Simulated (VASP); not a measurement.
Level of theory: PBE GGA with D4 dispersion, VASP's PBE PAW potentials (set 64) (plane waves; VASP).

VASP ran on this input.

File KPOINTS:
```
k-points along high-symmetry lines
12
Line-mode
Reciprocal
  0.000000   0.000000   0.000000 ! GAMMA
 -0.500000  -0.500000  -0.500000 ! T

 -0.500000  -0.500000  -0.500000 ! T
 -0.239794  -0.760206  -0.500000 ! H_2

  0.239793  -0.500000  -0.239793 ! H_0
 -0.000000  -0.500000  -0.000000 ! L

 -0.000000  -0.500000  -0.000000 ! L
  0.000000   0.000000   0.000000 ! GAMMA

  0.000000   0.000000   0.000000 ! GAMMA
  0.369897  -0.369897   0.000000 ! S_0

 -0.000000  -0.630103  -0.369897 ! S_2
  0.000000  -0.500000  -0.500000 ! F

  0.000000  -0.500000  -0.500000 ! F
  0.000000   0.000000   0.000000 ! GAMMA
```

**INCAR**
```
SYSTEM = Sb
PREC = Accurate
ENCUT = 520
EDIFF = 1E-7
NELM = 100
ALGO = Normal
LREAL = .FALSE.
LASPH = .TRUE.
ISMEAR = 0
SIGMA = 0.05
GGA = PE
IVDW = 13
LMAXMIX = 4
LWAVE = .FALSE.
LCHARG = .FALSE.
LORBIT = 11
ICHARG = 11
```

**POSCAR**
```
Sb
4.4500240
  0.8740420324  -0.4858135874  -0.0059891674
  0.8740420324   0.4858135874  -0.0059891674
  0.6094884687   0.0000000000   0.7927950027
Sb
2
Cart
  0.5571184197  -0.0000000000   0.1845149373
  1.8004541137  -0.0000000000   0.5963017307
```

POTCAR, in this order: Sb (PBE.64 set). Program: vasp_std. Read from the step before: CHGCAR.

What VASP printed:

### OSZICAR
```
       N       E                     dE             d eps       ncg     rms          rms(c)
DAV:   1     0.425252377595E+02    0.42525E+02   -0.36847E+03  1512   0.863E+02
DAV:   2    -0.433793355332E+01   -0.46863E+02   -0.46004E+02  2236   0.122E+02
DAV:   3    -0.605204873651E+01   -0.17141E+01   -0.16517E+01  1902   0.288E+01
DAV:   4    -0.606807352322E+01   -0.16025E-01   -0.16014E-01  2023   0.305E+00
DAV:   5    -0.606817960005E+01   -0.10608E-03   -0.10607E-03  1759   0.241E-01
DAV:   6    -0.606818112930E+01   -0.15292E-05   -0.15293E-05  1913   0.259E-02
DAV:   7    -0.606818116132E+01   -0.32015E-07   -0.31202E-07  1854   0.316E-03
   1 F= -.71015352E+01 E0= -.71011488E+01  d E =-.772921E-03
```

### OUTCAR
```
 val. band max:        7.1745970679   @ k =  -0.4763  -0.5237  -0.5000

 cond. band min:       7.2310073001   @ k =  -0.4763  -0.5237  -0.5000



 k-point     1 :       0.0000    0.0000    0.0000
  band No.  band energies     occupation
      1      -5.3280      2.00000
      2       2.7047      2.00000
      3       5.4244      2.00000
      4       5.5844      2.00000
      5       5.5844      2.00000
      6       9.7579      0.00000
      7      10.2299      0.00000
      8      10.2299      0.00000
      9      12.3566      0.00000

 k-point     2 :      -0.0455   -0.0455   -0.0455
  band No.  band energies     occupation
      1      -5.3078      2.00000
      2       2.5713      2.00000
      3       5.5189      2.00000
      4       5.5887      2.00000
      5       5.5887      2.00000
      6       9.7324      0.00000
      7      10.1465      0.00000
      8      10.1465      0.00000
      9      12.3715      0.00000

 k-point     3 :      -0.0909   -0.0909   -0.0909
  band No.  band energies     occupation
      1      -5.2473      2.00000
      2       2.2240      2.00000
      3       5.6020      2.00000
      4       5.6020      2.00000
      5       5.7486      2.00000
      6       9.6590      0.00000
      7       9.9192      0.00000
      8       9.9192      0.00000
      9      12.2578      0.00000

 k-point     4 :      -0.1364   -0.1364   -0.1364
  band No.  band energies     occupation
      1      -5.1471      2.00000
      2       1.7540      2.00000
      3       5.6257      2.00000
      4       5.6257      2.00000
      5       6.0219      2.00000
      6       9.5429      0.00000
      7       9.5981      0.00000
      8       9.5981      0.00000
      9      12.1421      0.00000

 k-point     5 :      -0.1818   -0.1818   -0.1818
  band No.  band energies     occupation
      1      -5.0082      2.00000
      2       1.2252      2.00000
      3       5.6616      2.00000
      4       5.6616      2.00000
...
```

The density is held fixed in this step, so its total energy and stress have no physical meaning. Unless said otherwise, spin-orbit coupling is left out, though it shifts the bands of the heavy elements here.

The crystal is Sb in the A7 structure. It was relaxed first. The band edges printed cover only the k-points on these lines, so the small gap between them is no band gap of the crystal: antimony is a semimetal, whose valence and conduction bands overlap in energy at different k-points.
